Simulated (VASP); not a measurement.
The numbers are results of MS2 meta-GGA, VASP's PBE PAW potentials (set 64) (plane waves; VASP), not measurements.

VASP ran on this input.

POSCAR:
```
HgS
1.0
  0.0000000000   3.0227936128   3.0227936128
  3.0227936128   0.0000000000   3.0227936128
  3.0227936128   3.0227936128   0.0000000000
Hg S
1 1
direct
  0.0000000000   0.0000000000   0.0000000000
  0.2500000000   0.2500000000   0.2500000000
```

### INCAR
```
# general
SYSTEM =HgS
PREC   =Accurate
ENCUT  =520   # plane-wave cut-off (eV)
LREAL  =.False.
LASPH  =.True.   # aspherical one-centre terms

# electronic loop
EDIFF  =1E-7
NELM   =100
ALGO   =Normal
LMAXMIX=6   # l cut-off of mixed one-centre charges
LMIXTAU=.True.

# smearing
ISMEAR =1   # Methfessel-Paxton
SIGMA  =0.1

# functional
METAGGA=MS2

# ions
ISIF   =2

# output
LWAVE  =.False.
LCHARG =.False.
```

KPOINTS:
```
Regular mesh
0
Gamma
 11 11 11
0 0 0
```

POTCAR, in this order: Hg S (PBE.64 set). Program: vasp_std.

Unless said otherwise, spin-orbit coupling is left out, though it shifts the bands of the heavy elements here.

**Question.** What does the run give for the energy per atom (σ→0), pressure, band gap (on the k-mesh)?

**Answer.** 
| Quantity | Value |
|---|---|
| energy per atom (σ→0) | 5.083 eV/atom |
| band gap (on the k-mesh) | none (metal, semimetal or under 0.01 eV) |
| pressure | -2.94 GPa |

### OSZICAR
```
...
DAV:  17     0.101659110154E+02   -0.12166E-04   -0.13211E-05  1646   0.478E-02    0.106E-02
DAV:  18     0.101659114863E+02    0.47089E-06   -0.87401E-07  1561   0.972E-03    0.512E-03
DAV:  19     0.101659057199E+02   -0.57664E-05   -0.19572E-06  1466   0.178E-02    0.238E-03
DAV:  20     0.101659065328E+02    0.81289E-06   -0.20557E-07  1496   0.671E-03    0.136E-03
DAV:  21     0.101659064146E+02   -0.11820E-06   -0.23394E-08   748   0.184E-03    0.866E-04
DAV:  22     0.101659066315E+02    0.21687E-06   -0.39000E-08   743   0.275E-03    0.323E-04
DAV:  23     0.101659065815E+02   -0.49990E-07   -0.22176E-09   743   0.591E-04
   1 F= 0.10165907E+02 E0= 0.10165860E+02  d E =0.139094E-03
```

The compound is HgS in the zinc blende structure, metacinnabar; cinnabar is the stable form. This cell is one point of a volume scan, at 1.06 of the reference volume. The zero of the total energy is set by the PBE potentials, so its positive sign under MS2 doesn't mean that the crystal is unbound; only differences at the same level and potentials have a meaning.
